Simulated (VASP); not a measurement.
**From an unnamed-code input to VASP: RbCaCl$_{3}$ (strained cubic perovskite)**

Unnamed-code input

```yaml
crystal:
  lattice:
    - [5.6364425346, 0.0, 0.0]
    - [0.0, 5.6364425346, 0.0]
    - [0.0, 0.0, 5.6364425346]
  atoms:
    - { symbol: Rb, position: [0.0, 0.0, 0.0] }
    - { symbol: Ca, position: [0.5, 0.5, 0.5] }
    - { symbol: Cl, position: [0.5, 0.5, 0.0] }
    - { symbol: Cl, position: [0.5, 0.0, 0.5] }
    - { symbol: Cl, position: [0.0, 0.5, 0.5] }
kpoints:
  mp_grid: { grid: [4, 4, 4] }
  band_path:
    path: [[0.0, 0.0, 0.0], [0.0, 0.5, 0.0], [0.5, 0.5, 0.0], [0.5, 0.5, 0.5]]
    npoints: 1
hamiltonian:
  xc: pbe
scf:
  occupations: { method: fermi_dirac, width: 0.02 }
  n_extra_bands: 5
output:
  forces: true
  stress: true
  eigenvalues: true
```

Question: Write VASP inputs for this cell and level of theory.

Answer: 

INCAR

```
PREC = Accurate
NSW = 0
ISMEAR = -1
EDIFF = 1E-7
IBRION = -1
LWAVE = .FALSE.
GGA = PE
SIGMA = 0.02
LCHARG = .FALSE.
LASPH = .TRUE.
LREAL = .FALSE.
ISIF = 2
NBANDS = 28
ENCUT = 520
NELM = 120
```

KPOINTS

```
KPOINTS created by Atomic Simulation Environment
0
Gamma
4 4 4
0 0 0
```

KPOINTS_OPT

```
special points
4
Reciprocal
0.0000000000 0.0000000000 0.0000000000 1
0.0000000000 0.5000000000 0.0000000000 1
0.5000000000 0.5000000000 0.0000000000 1
0.5000000000 0.5000000000 0.5000000000 1
```

POSCAR

```
Rb Ca Cl
 1.0000000000000000
     5.6364425346000004    0.0000000000000000    0.0000000000000000
     0.0000000000000000    5.6364425346000004    0.0000000000000000
     0.0000000000000000    0.0000000000000000    5.6364425346000004
 Rb  Ca  Cl
   1   1   3
Cartesian
  0.0000000000000000  0.0000000000000000  0.0000000000000000
  2.8182212672999998  2.8182212672999998  2.8182212672999998
  2.8182212672999998  2.8182212672999998  0.0000000000000000
  2.8182212672999998  0.0000000000000000  2.8182212672999998
  0.0000000000000000  2.8182212672999998  2.8182212672999998
```

VASP ran with the recommended PBE PAW datasets (40 valence electrons in the cell). Other inputs would serve too.

|  | unnamed code | VASP |
| --- | --- | --- |
| gap between bands v and c | 4.64 eV | 4.65 eV |
| least direct gap | 4.91 eV | 4.90 eV |
| pressure | -2.2 GPa | -2.1 GPa |

Datasets and cutoffs are each program's own. VASP's cell holds 40 valence electrons and the unnamed code's 40. The unnamed code's stress includes a Pulay correction; VASP's doesn't.
